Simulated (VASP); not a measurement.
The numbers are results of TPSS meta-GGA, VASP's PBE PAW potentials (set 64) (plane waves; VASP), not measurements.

The input files of a VASP run:

### KPOINTS
```
Automatic mesh
0
Gamma
15 15 15
0 0 0
```

### POSCAR
```
Li
1
   -1.6982941928     1.6982941928     1.6982941928
    1.6982941928    -1.6982941928     1.6982941928
    1.6982941928     1.6982941928    -1.6982941928
Li
1
Direct
  0.0000000000   0.0000000000   0.0000000000
```

**INCAR**
```
ALGO=Normal
EDIFF=1E-7
ENCUT=520
ISIF=2
ISMEAR=1
LASPH=T
LCHARG=F
LMIXTAU=T
LREAL=F
LWAVE=F
METAGGA=TPSS
NELM=100
PREC=Accurate
SIGMA=0.1
SYSTEM=Li
```

POTCAR, in this order: Li_sv (PBE.64 set). Program: vasp_std.

Output of the run:

File OSZICAR:
```
       N       E                     dE             d eps       ncg     rms          rms(c)
DAV:   1     0.405496030612E+02    0.40550E+02   -0.44830E+05  1200   0.175E+06
DAV:   2     0.390173141766E+02   -0.15323E+01   -0.15055E+01  1200   0.112E+04
DAV:   3     0.120824321718E+01   -0.37809E+02   -0.37483E+02  2400   0.207E+03
DAV:   4    -0.167872045209E+01   -0.28870E+01   -0.27809E+01  2390   0.436E+02
DAV:   5    -0.262743379901E+01   -0.94871E+00   -0.93848E+00  2390   0.385E+02    0.154E+00
DAV:   6    -0.257116523843E+01    0.56269E-01   -0.96645E+00  1730   0.316E+01    0.463E-01
DAV:   7    -0.266599750682E+01   -0.94832E-01   -0.33323E-01  1475   0.663E+00    0.274E-01
DAV:   8    -0.264527735964E+01    0.20720E-01   -0.30699E-02  1325   0.250E+00    0.682E-02
DAV:   9    -0.268340344288E+01   -0.38126E-01   -0.66058E-02  1705   0.252E+00    0.285E-01
DAV:  10    -0.265927318415E+01    0.24130E-01   -0.12168E-02  1205   0.133E+00    0.288E-01
DAV:  11    -0.264914986407E+01    0.10123E-01   -0.66283E-03  1210   0.142E+00    0.290E-01
DAV:  12    -0.266547386225E+01   -0.16324E-01   -0.10339E-01  1200   0.301E+00    0.184E-01
DAV:  13    -0.266359153608E+01    0.18823E-02   -0.37309E-02  1200   0.215E+00    0.570E-02
DAV:  14    -0.266404684137E+01   -0.45531E-03   -0.17560E-03  1395   0.488E-01    0.541E-02
DAV:  15    -0.266313918348E+01    0.90766E-03   -0.62654E-04  1205   0.487E-01    0.926E-02
DAV:  16    -0.266308962081E+01    0.49563E-04   -0.11138E-04  1230   0.121E-01    0.908E-02
DAV:  17    -0.266408417707E+01   -0.99456E-03   -0.11686E-03  1200   0.720E-01    0.505E-02
DAV:  18    -0.266408764578E+01   -0.34687E-05   -0.89063E-05  1285   0.166E-01    0.228E-02
DAV:  19    -0.266418350611E+01   -0.95860E-04   -0.59606E-05  1200   0.133E-01    0.163E-02
DAV:  20    -0.266426513090E+01   -0.81625E-04   -0.98276E-05  1550   0.149E-01    0.165E-02
DAV:  21    -0.266428542822E+01   -0.20297E-04   -0.12222E-04  1475   0.206E-01    0.731E-03
DAV:  22    -0.266427997588E+01    0.54523E-05   -0.13138E-05  1240   0.686E-02    0.200E-03
DAV:  23    -0.266428109281E+01   -0.11169E-05   -0.10412E-05  1200   0.285E-02    0.232E-03
DAV:  24    -0.266428032347E+01    0.76933E-06   -0.43055E-06  1615   0.331E-02    0.154E-03
DAV:  25    -0.266428021232E+01    0.11115E-06   -0.17791E-07  1270   0.806E-03    0.302E-04
DAV:  26    -0.266428056003E+01   -0.34771E-06   -0.63919E-07  1535   0.117E-02    0.398E-04
DAV:  27    -0.266428071793E+01   -0.15790E-06   -0.54042E-08  1165   0.424E-03    0.180E-04
DAV:  28    -0.266428071229E+01    0.56331E-08   -0.29610E-08  1035   0.339E-03
   1 F= -.26642807E+01 E0= -.26642519E+01  d E =-.865025E-04
```

OUTCAR:
```
------------------------ aborting loop because EDIFF is reached ----------------------------------------
  FORCE on cell =-STRESS in cart. coord.  units (eV):
  Direction    XX          YY          ZZ          XY          YZ          ZX
  --------------------------------------------------------------------------------------
  Total       -0.0084874     -0.0084874     -0.0084874      0.0000000      0.0000000      0.0000000
  in kB       -0.6940404     -0.6940404     -0.6940404      0.0000000      0.0000000      0.0000000
  external PRESSURE =      -0.6940404 kB  Pullay stress =       0.0000000 kB
  volume of cell :       19.59
      direct lattice vectors                 reciprocal lattice vectors
    -1.698294193  1.698294193  1.698294193     0.000000000  0.294413066  0.294413066
     1.698294193 -1.698294193  1.698294193     0.294413066  0.000000000  0.294413066
     1.698294193  1.698294193 -1.698294193     0.294413066  0.294413066  0.000000000
 POSITION                                       TOTAL-FORCE (eV/Angst)
 -----------------------------------------------------------------------------------
      0.00000      0.00000      0.00000        -0.000000      0.000000     -0.000000
 -----------------------------------------------------------------------------------
    total drift:                               -0.000000     -0.000000      0.000000
  FREE ENERGIE OF THE ION-ELECTRON SYSTEM (eV)
  ---------------------------------------------------
  free  energy   TOTEN  =        -2.6642807123 eV

  energy  without entropy=       -2.6641942098  energy(sigma->0) =       -2.66425188
```
(Selected blocks of OUTCAR.)

### OUTCAR
```
 val. band max:        0.7634062369   @ k =  -0.3333   0.3333   0.2667

 cond. band min:       0.8359400027   @ k =   0.2000   0.2000   0.1333


 Fermi energy:         0.8339442776

 k-point     1 :       0.0000    0.0000    0.0000
  band No.  band energies     occupation
      1     -47.0102      2.00000
      2      -2.8666      2.00000
      3      15.8741      0.00000
      4      15.8741      0.00000
      5      15.8743      0.00000

 k-point     2 :       0.0667    0.0000    0.0000
  band No.  band energies     occupation
      1     -47.0102      2.00000
      2      -2.7814      2.00000
      3      15.2802      0.00000
      4      15.4300      0.00000
      5      15.7172      0.00000

 k-point     3 :       0.1333    0.0000    0.0000
  band No.  band energies     occupation
      1     -47.0073      2.00000
      2      -2.5212      2.00000
      3      13.5689      0.00000
      4      14.5248      0.00000
      5      15.2785      0.00000

 k-point     4 :       0.2000    0.0000    0.0000
  band No.  band energies     occupation
      1     -47.0035      2.00000
      2      -2.0881      2.00000
      3      11.3875      0.00000
      4      13.5947      0.00000
      5      14.6758      0.00000

 k-point     5 :       0.2667    0.0000    0.0000
  band No.  band energies     occupation
      1     -46.9999      2.00000
      2      -1.4865      2.00000
      3       9.2225      0.00000
      4      12.7924      0.00000
      5      14.0623      0.00000

 k-point     6 :       0.3333    0.0000    0.0000
  band No.  band energies     occupation
      1     -46.9956      2.00000
      2      -0.7277      2.00000
      3       7.2427      0.00000
      4      12.1705      0.00000
      5      13.5450      0.00000

 k-point     7 :       0.4000    0.0000    0.0000
  band No.  band energies     occupation
      1     -46.9920      2.00000
      2       0.1346      2.00000
      3       5.5509      0.00000
...
```

The compound is Li in the bcc structure. It was relaxed first, which changed the volume by -8 %. All-electron TPSS calculations contract Li less, so this volume, found with PBE potentials, shouldn't be taken as that of TPSS itself. Li is a metal: the space between the printed band maximum and minimum comes from the finite k-mesh and isn't a gap.
